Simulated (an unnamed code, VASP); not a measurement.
# SrWS3 in two plane-wave programs, part 2 of 2

Wanted: the spread between two codes on one cell, functional and k mesh. The cell is generated by rule, not measured, and may not be a known phase. The cell is taken from a series of runs on this material, whose earlier steps may have relaxed, scaled, displaced or heated it; both programs get it as it stands.

VASP 6.6.1 and the unnamed code.

So far: The structure; the unnamed code: relaxation of cell and atoms, PBEsol.

## (3) VASP: relaxation of cell and atoms, PBEsol

Level of this step: VASP Kohn-Sham DFT of a periodic cell, PBEsol, VASP PAW PBE potentials, recommended, no spin polarisation; plane waves and PAW (Sr_sv, W_sv, S); invented cell (VASP).

The same cell, functional, mesh and smearing now go to VASP, with its own data sets.

Lines of VASP's logs that name or quote its potential files are left out.

The input, INCAR:

```
ALGO     = Normal         # electronic algorithm
EDIFF    = 1E-6           # SCF threshold, eV
EDIFFG   = -0.01          # ionic threshold
ENCUT    = 600            # plane-wave cutoff, eV
GGA      = PS             # functional
IBRION   = 2              # ionic algorithm
ISIF     = 3              # what is computed and relaxed
ISMEAR   = -1             # smearing method
LASPH    = T              # aspherical terms in the spheres
LCHARG   = F              # write CHGCAR
LREAL    = F              # projectors in reciprocal space
LWAVE    = F              # write WAVECAR
NELM     = 80             # most SCF steps
NSW      = 100            # ionic steps
PREC     = Accurate       # precision mode
SIGMA    = 0.02           # smearing width, eV
```

The input, POSCAR:

```
SrWS3
1.0
    5.1282000000      0.0000000000      0.0000000000
    0.0000000000      5.1282000000      0.0000000000
    0.0000000000      0.0000000000      5.1282000000
Sr W S
1 1 3
Direct
    0.0000000000      0.0000000000      0.0000000000
    0.5000000000      0.5000000000      0.5000000000
    0.5000000000      0.5000000000      0.0000000000
    0.5000000000      0.0000000000      0.5000000000
    0.0000000000      0.5000000000      0.5000000000
```

The input, KPOINTS:

```
k-points
0
Gamma
  4 4 4
```

The projector-augmented-wave data sets are Sr_sv, W_sv and S (PBE family, release 64).

Launch:

```console
$ mpirun -np 1 vasp_std > vasp.out
```

Numbers of over 12 decimals in the logs are rounded to 6 here.

The log of the run:

```text
[banner, memory and clock lines left out]
POSCAR found type information on POSCAR SrW S
 POSCAR found :  3 types and       5 ions
|                                                                             |
|                                                                             |
|     You enforced a specific xc type in the INCAR file but a different       |
|     [... a line on the potential file left out ...]
|     I HOPE YOU KNOW WHAT YOU ARE DOING!                                     |
|                                                                             |

 LDA part: xc-table for (Slater+PW92), standard interpolation
 POSCAR, INCAR and KPOINTS ok, starting setup
 FFT: planning ... GRIDC
 FFT: planning ... GRID_SOFT
 FFT: planning ... GRID
 WAVECAR not read
 entering main loop
N       E                     dE             d eps       ncg     rms          rms(c)
DAV:   1     0.323714098511E+03    0.32371E+03   -0.23490E+04   540   0.173E+03
DAV:   2    -0.497251061187E+01   -0.32869E+03   -0.32364E+03   580   0.365E+02
DAV:   3    -0.337071051779E+02   -0.28735E+02   -0.28470E+02   709   0.864E+01
DAV:   4    -0.346600234794E+02   -0.95292E+00   -0.94044E+00   768   0.151E+01
DAV:   5    -0.346820105928E+02   -0.21987E-01   -0.21884E-01   750   0.181E+00    0.170E+01
DAV:   6    -0.317475184029E+02    0.29345E+01   -0.20226E+01   565   0.203E+01    0.782E+00
DAV:   7    -0.316057300658E+02    0.14179E+00   -0.30215E+00   562   0.795E+00    0.498E+00
DAV:   8    -0.315413434608E+02    0.64387E-01   -0.68225E-01   621   0.458E+00    0.953E-01
DAV:   9    -0.315215070211E+02    0.19836E-01   -0.10542E-01   677   0.168E+00    0.363E-01
DAV:  10    -0.315229175286E+02   -0.14105E-02   -0.10757E-02   701   0.484E-01    0.208E-01
DAV:  11    -0.315230761664E+02   -0.15864E-03   -0.44578E-03   583   0.338E-01    0.789E-02
DAV:  12    -0.315229164101E+02    0.15976E-03   -0.94820E-04   583   0.155E-01    0.111E-02
DAV:  13    -0.315229208299E+02   -0.44198E-05   -0.39891E-05   694   0.319E-02    0.900E-03
DAV:  14    -0.315229228831E+02   -0.20532E-05   -0.16498E-05   612   0.218E-02    0.749E-03
DAV:  15    -0.315229215841E+02    0.12990E-05   -0.54575E-06   466   0.126E-02    0.117E-03
DAV:  16    -0.315229214880E+02    0.96067E-07   -0.23956E-07   319   0.288E-03
   1 F= -.31522921E+02 E0= -.31516216E+02  d E =-.315229E+02
[...]
2 F= -.32522500E+02 E0= -.32515915E+02  d E =-.999578E+00
[...]
3 F= -.33249566E+02 E0= -.33241069E+02  d E =-.172664E+01
[...]
4 F= -.33249889E+02 E0= -.33241464E+02  d E =-.172697E+01
[...]
5 F= -.33249913E+02 E0= -.33241449E+02  d E =-.238943E-04
       N       E                     dE             d eps       ncg     rms          rms(c)
DAV:   1    -0.332504807023E+02   -0.56686E-03   -0.12477E-02   555   0.951E-01    0.237E-01
DAV:   2    -0.332500696478E+02    0.41105E-03   -0.14825E-03   554   0.292E-01    0.657E-02
DAV:   3    -0.332499841179E+02    0.85530E-04   -0.18727E-04   618   0.724E-02    0.265E-02
DAV:   4    -0.332499732168E+02    0.10901E-04   -0.43968E-05   714   0.423E-02    0.277E-02
DAV:   5    -0.332499765450E+02   -0.33283E-05   -0.66976E-06   720   0.126E-02    0.115E-02
DAV:   6    -0.332499780667E+02   -0.15216E-05   -0.27952E-06   566   0.897E-03    0.352E-03
DAV:   7    -0.332499783322E+02   -0.26556E-06   -0.24068E-07   258   0.265E-03
   6 F= -.33249978E+02 E0= -.33241531E+02  d E =-.888885E-04
[... lines that VASP prints between these steps are left out, but for these:]
 ZBRENT: interpolating
 ZBRENT: accuracy reached
 reached required accuracy - stopping structural energy minimisation
```

Hardware: 1 MPI rank of an x86-64 processor (model not recorded), shared host.

Parts of OUTCAR (step 3):

```text
 ion  position               nearest neighbor table
   1  0.000  0.000  0.000-   3 3.63   4 3.63   5 3.63   4 3.63   5 3.63   3 3.63   5 3.63   5 3.63
                             3 3.63   4 3.63   4 3.63   3 3.63
   2  0.500  0.500  0.500-   3 2.56   4 2.56   5 2.56   3 2.56   4 2.56   5 2.56
   3  0.500  0.500  0.000-   2 2.56   2 2.56   1 3.63   1 3.63   1 3.63   1 3.63
   4  0.500  0.000  0.500-   2 2.56   2 2.56   1 3.63   1 3.63   1 3.63   1 3.63
   5  0.000  0.500  0.500-   2 2.56   2 2.56   1 3.63   1 3.63   1 3.63   1 3.63

----------------------------------------------------------------------------------------

  volume of cell :     134.8636

  direct lattice vectors                    reciprocal lattice vectors
     5.128200000  0.000000000  0.000000000     0.195000195  0.000000000  0.000000000
     0.000000000  5.128200000  0.000000000     0.000000000  0.195000195  0.000000000
     0.000000000  0.000000000  5.128200000     0.000000000  0.000000000  0.195000195

 Following reciprocal coordinates:
            Coordinates               Weight
  0.000000  0.000000  0.000000      1.000000
  0.250000  0.000000  0.000000      6.000000
  0.500000  0.000000  0.000000      3.000000
  0.250000  0.250000  0.000000     12.000000
  0.500000  0.250000  0.000000     12.000000
  0.500000  0.500000  0.000000      3.000000
  0.250000  0.250000  0.250000      8.000000
  0.500000  0.250000  0.250000     12.000000
  0.500000  0.500000  0.250000      6.000000
  0.500000  0.500000  0.500000      1.000000
   k-points           NKPTS =     10   k-points in BZ     NKDIM =     10   number of bands    NBANDS=     25
   number of dos      NEDOS =    301   number of ions     NIONS =      5
   total plane-waves  NPLWV =  74088
   dimension x,y,z NGX =    42 NGY =   42 NGZ =   42
[...]
23       5.9897      1.07021
     24       6.5922      0.00000
     25       7.4956      0.00000

 k-point     3 :       0.5000    0.0000    0.0000
  band No.  band energies     occupation
      1     -69.1216      2.00000
      2     -33.3668      2.00000
      3     -33.3600      2.00000
      4     -33.3600      2.00000
      5     -29.9038      2.00000
      6     -11.9969      2.00000
      7     -11.8831      2.00000
      8     -11.8831      2.00000
      9      -8.0810      2.00000
     10      -7.0071      2.00000
     11      -6.9928      2.00000
     12      -0.5822      2.00000
     13       1.3694      2.00000
     14       1.3694      2.00000
     15       1.6068      2.00000
     16       1.6068      2.00000
     17       2.1351      2.00000
     18       2.7676      2.00000
     19       4.0659      2.00000
     20       4.1722      2.00000
     21       4.1722      2.00000
     22       6.6726      0.00000
     23       7.1767      0.00000
     24       7.1767      0.00000
     25       7.9270      0.00000

 k-point     4 :       0.2500    0.2500    0.0000
  band No.  band energies     occupation
      1     -69.1216      2.00000
      2     -33.3634      2.00000
      3     -33.3634      2.00000
      4     -33.3600      2.00000
      5     -29.9038      2.00000
      6     -11.9411      2.00000
      7     -11.9225      2.00000
      8     -11.8829      2.00000
      9      -8.1763      2.00000
     10      -7.0025      2.00000
     11      -6.9433      2.00000
     12      -0.0873      2.00000
     13       0.5871      2.00000
     14       1.1166      2.00000
     15       1.1715      2.00000
     16       2.0549      2.00000
     17       2.9876      2.00000
     18       3.0158      2.00000
     19       3.2672      2.00000
     20       4.1383      2.00000
     21       5.9068      1.97284
     22       5.9651      1.59414
     23       5.9988      0.84385
     24       7.0914      0.00000
     25       8.9524      0.00000

 k-point     5 :       0.5000    0.2500    0.0000
  band No.  band energies     occupation
      1     -69.1216      2.00000
      2     -33.3667      2.00000
      3     -33.3633      2.00000
      4     -33.3599      2.00000
      5     -29.9031      2.00000
      6     -11.9756      2.00000
      7     -11.9190      2.00000
      8     -11.8794      2.00000
      9      -7.8689      2.00000
     10      -6.9548      2.00000
     11      -6.9078      2.00000
     12      -0.7263      2.00000
     13       0.3344      2.00000
     14       0.5126      2.00000
     15       1.3905      2.00000
     16       1.5115      2.00000
     17       2.6408      2.00000
     18       2.8106      2.00000
     19       3.1845      2.00000
     20       4.1773      2.00000
     21       5.9286      1.92127
     22       6.8991      0.00000
     23       7.0908      0.00000
     24       7.1756      0.00000
     25       9.7669      0.00000

------------------------ aborting loop because EDIFF is reached ----------------------------------------

  FORCE on cell =-STRESS in cart. coord.  units (eV):
  Direction    XX          YY          ZZ          XY          YZ          ZX
  --------------------------------------------------------------------------------------
  augment    17.65433    17.65433    17.65433    -0.00000     0.00000     0.00000
  -------------------------------------------------------------------------------------
  Total       -0.0005844     -0.0005844     -0.0005844      0.0000000     -0.0000000      0.0000000
  in kB       -0.0089010     -0.0089010     -0.0089010      0.0000000     -0.0000000      0.0000000
  external PRESSURE =      -0.0089010 kB  Pullay stress =       0.0000000 kB

 VOLUME and BASIS-vectors are now :
 -----------------------------------------------------------------------------
  energy-cutoff  :      600.00
  volume of cell :      105.20
      direct lattice vectors                 reciprocal lattice vectors
     4.720666346  0.000000000 -0.000000000     0.211834501 -0.000000000  0.000000000
     0.000000000  4.720666346 -0.000000000    -0.000000000  0.211834501 -0.000000000
    -0.000000000  0.000000000  4.720666346     0.000000000  0.000000000  0.211834501

 POSITION                                       TOTAL-FORCE (eV/Angst)
 -----------------------------------------------------------------------------------
     -0.00000      0.00000      4.72067         0.000000     -0.000000      0.000000
      2.36033      2.36033      2.36033        -0.000000      0.000000      0.000000
      2.36033      2.36033     -0.00000         0.000000     -0.000000      0.000000
      2.36033      0.00000      2.36033         0.000000     -0.000000      0.000000
      0.00000      2.36033      2.36033        -0.000000     -0.000000      0.000000
 -----------------------------------------------------------------------------------
    total drift:                                0.000000     -0.000000     -0.000000

  FREE ENERGIE OF THE ION-ELECTRON SYSTEM (eV)
  ---------------------------------------------------
  free  energy   TOTEN  =       -33.2499783322 eV

  energy  without entropy=      -33.2330845114  energy(sigma->0) =      -33.24153142

 reached required accuracy - stopping structural energy minimisation

[... 5 further parts left out ...]
```

CONTCAR:

```
SrWS3
   1.00000000000000
     4.7206663462114200    0.0000000000000000   -0.0000000000000000
     0.0000000000000000    4.7206663462114200   -0.0000000000000000
    -0.0000000000000000    0.0000000000000000    4.7206663462114200
  Sr              W               S
     1     1     3
Direct
     0.0000000000000000    0.0000000000000000    1.0000000000000000
     0.5000000000000000    0.5000000000000000    0.5000000000000000
     0.5000000000000000    0.5000000000000000    0.0000000000000000
     0.5000000000000000    0.0000000000000000    0.5000000000000000
     0.0000000000000000    0.5000000000000000    0.5000000000000000
```

This run has no spin polarisation, so a moment on W, if there is one, isn't seen.

## (4) Comparison

Known differences besides the potentials themselves: the cutoff is 420 eV in the unnamed code and 600 eV in VASP; the unnamed code makes its cores anew for this functional, VASP keeps those of its PBE data sets; the unnamed code adds a Pulay correction to the stress that steers its cell, VASP none. Total energies have different zeros and are not compared.

Both answers:

| quantity | unnamed code | VASP | difference |
| --- | --- | --- | --- |
| volume (Å³) | 105.00 | 105.20 | -0.19 % |
| edge a after relaxation, in the typed setting (Å) | 4.718 | 4.721 | -0.07 % |

## (5) Summary of results

```
difference in volume (relaxation of cell and atoms, PBEsol) : -0.19 %
```

In words: The difference in volume is -0.19 % (relaxation of cell and atoms, PBEsol), within the 1.2 % picked in this series as the mark of a large difference, as far as the stopping tolerances let one tell. How closely two codes agree says nothing of how well the functional describes the real material.

[Lines on the potential files, build, host, timing and source positions are cut from VASP's logs without a mark.]

[Logs are printed without paths, hosts, clocks, repeated set-up lines and the standing remarks that a program may print on its own settings, such as how far it seeks lower states.]

[Hosts, paths, dates, database ids (printed as entryN), source tags and the programs' standing remarks are cut or masked in the printed files.]

[VASP runs that did not converge can be left out without a line of their own.]
